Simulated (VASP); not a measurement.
A run of VASP 6.6.1 is set up as follows.

The input POSCAR:

```
TiB7N8
1.0
    0.0000000000      3.5885245500      3.5885245500
    3.5885245500      0.0000000000      3.5885245500
    3.5885245500      3.5885245500      0.0000000000
Ti B N
1 7 8
Direct
    0.0000000000      0.0000000000      0.0000000000
    0.0000000000      0.0000000000      0.5000000000
    0.0000000000      0.5000000000      0.0000000000
    0.0000000000      0.5000000000      0.5000000000
    0.5000000000      0.0000000000      0.0000000000
    0.5000000000      0.0000000000      0.5000000000
    0.5000000000      0.5000000000      0.0000000000
    0.5000000000      0.5000000000      0.5000000000
    0.1240486040      0.1240486040      0.1240486040
    0.1240486040      0.1240486040      0.6278541890
    0.1240486040      0.6278541890      0.1240486040
    0.1250000000      0.6250000000      0.6250000000
    0.6278541890      0.1240486040      0.1240486040
    0.6250000000      0.1250000000      0.6250000000
    0.6250000000      0.6250000000      0.1250000000
    0.6250000000      0.6250000000      0.6250000000
```

Contents of INCAR.step1:

```
SYSTEM = TiB7N8
PREC = Accurate
ENCUT = 520
ISMEAR = -1
SIGMA = 0.1
LREAL = Auto
LASPH = .True.
NELM = 150
ISPIN = 2
MAGMOM = 1 0 0 0 0 0 0 0 0 0 0 0 0 0 0 0
LMAXMIX = 4
NBANDS = 54
GGA = PE
ALGO = Normal
EDIFF = 1E-4
LWAVE = .True.
LCHARG = .False.
```

The input INCAR.step2:

```
SYSTEM = TiB7N8
PREC = Accurate
ENCUT = 520
EDIFF = 1E-6
ISMEAR = -1
SIGMA = 0.1
LREAL = Auto
LASPH = .True.
NELM = 150
ALGO = Normal
ISIF = 2
LWAVE = .False.
LCHARG = .False.
ISPIN = 2
MAGMOM = 1 0 0 0 0 0 0 0 0 0 0 0 0 0 0 0
LORBIT = 11
LMAXMIX = 4
METAGGA = R2SCAN
LMIXTAU = .True.
NBANDS = 54
ISTART = 1
```

File KPOINTS:

```
regular mesh
0
Gamma
  6 6 6
  0 0 0
```

Potentials or basis: VASP PAW PBE potentials, release 64 (Ti_sv, B, N).

Run with:

```bash
$ cat potpaw_PBE.64/Ti_sv/POTCAR potpaw_PBE.64/B/POTCAR potpaw_PBE.64/N/POTCAR > POTCAR
$ cp INCAR.step1 INCAR
$ mpirun -np 1 vasp_std > vasp.out
$ cp INCAR.step2 INCAR
$ mpirun -np 1 vasp_std > vasp.out
```

(1) What does it give for the largest force?

(2) What does it give for the net moment?

(3) What does it give for the band gap on the k mesh?

(4) Predict the site moments.

Answers

(1) 19.493 eV/Å.

(2) 0.79 μB per cell.

(3) none (metal or under the smearing width).

(4) Ti +0.49; B +0.04, +0.00; N -0.01, -0.00 μB.

Caveat: the PAW data sets were made with another functional, which shifts forces and pressure a little.

Cost: the r2SCAN single point behind this (16 atoms in its input) needed 9.6 min on one MPI rank of Intel Xeon 6975P-C (Granite Rapids). The host was shared with other jobs.
